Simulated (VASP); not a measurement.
VASP input:

### INCAR
```
ALGO = Normal
EDIFF = 1E-7
ENCUT = 480
ISIF = 2
ISMEAR = 0
LASPH = .True.
LCHARG = .False.
LMAXMIX = 4
LMIXTAU = .True.
LREAL = .False.
LWAVE = .False.
METAGGA = R2SCAN
NELM = 100
PREC = Accurate
SIGMA = 0.05
SYSTEM = BaTe
```

File KPOINTS:
```
Automatic mesh
0
Gamma
6 6 6
0 0 0
```

**POSCAR**
```
BaTe
1
    0.0000000000     3.5429421438     3.5429421438
    3.5429421438     0.0000000000     3.5429421438
    3.5429421438     3.5429421438     0.0000000000
Ba Te
1 1
Direct
  0.0211688470  -0.0211688470  -0.0211688470
  0.5000000000   0.5000000000   0.5000000000
```

POTCAR, in this order: Ba_sv Te (PBE.64 set). Program: vasp_std.

Task: Write an equivalent input for the unnamed code.

Result: One equivalent input (not run):
Unnamed-code input:
```yaml
crystal:
  lattice:
    - [0.0000000, 3.5429421, 3.5429421]
    - [3.5429421, 0.0000000, 3.5429421]
    - [3.5429421, 3.5429421, 0.0000000]
  atoms:
    - { symbol: Ba, position: [0.0211688, -0.0211688, -0.0211688] }
    - { symbol: Te, position: [0.5000000, 0.5000000, 0.5000000] }
kpoints:
  mp_grid: { grid: [6, 6, 6] }
hamiltonian:
  xc: r2scan
  pseudopotentials: { kind: paw }
scf:
  occupations: { method: gaussian, width: 0.05 }
  max_iter: 100
output: { forces: true, stress: true, eigenvalues: true }
```
The two are equivalent in intent, not identical: each code has its own PAW files, so the cut-off isn't converted (ENCUT is set for VASP's; basis.ecutwfc is left out, and the unnamed code then takes the one that its files recommend); the unnamed code stops its SCF on the density residual and VASP on the energy change (EDIFF).

The compound is BaTe in the rock salt structure. This cell was strained or had an atom moved on purpose.
